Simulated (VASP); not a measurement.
```xyz
5
Lattice="4.7992 0.0000 0.0000 0.0000 4.7992 0.0000 0.0000 0.0000 4.7992" Properties=species:S:1:pos:R:3 pbc="T T T"
Ag     2.3996     2.3996     0.0000
Ag     0.0000     2.3996     2.3996
Ag     2.3996     0.0000     2.3996
S      2.3996     2.3996     2.3996
I      0.0000     0.0000     0.0000
```

These are LDA (Ceperley-Alder, Perdew-Zunger), VASP's LDA PAW potentials (set 64) (plane waves; VASP) values and carry that method's errors. Run with 400 eV cut-off, 5×5×5 Γ-centred mesh, tetrahedra with Blöchl corrections, potentials Ag S I.

The cores are frozen, which limits the accuracy of field gradients.

**Question.** Give the principal components of the electric field gradient (V/Å²) and the asymmetry η at each nucleus.

**Answer.** 
```json
[
 {"atom": "Ag1", "Vxx": "85.4", "Vyy": "85.4", "Vzz": "-170.8", "η": "0.00"},
 {"atom": "Ag2", "Vxx": "85.4", "Vyy": "85.4", "Vzz": "-170.8", "η": "0.00"},
 {"atom": "Ag3", "Vxx": "85.4", "Vyy": "85.4", "Vzz": "-170.8", "η": "0.00"},
 {"atom": "S4", "Vxx": "0.0", "Vyy": "0.0", "Vzz": "0.0", "η": "-"},
 {"atom": "I5", "Vxx": "0.0", "Vyy": "0.0", "Vzz": "0.0", "η": "-"}
]
```

The structure comes from a computed database's Ag3SI entry (Pm-3m); how it stands against other phases isn't given here. It was relaxed first, which changed the volume by -12 %.
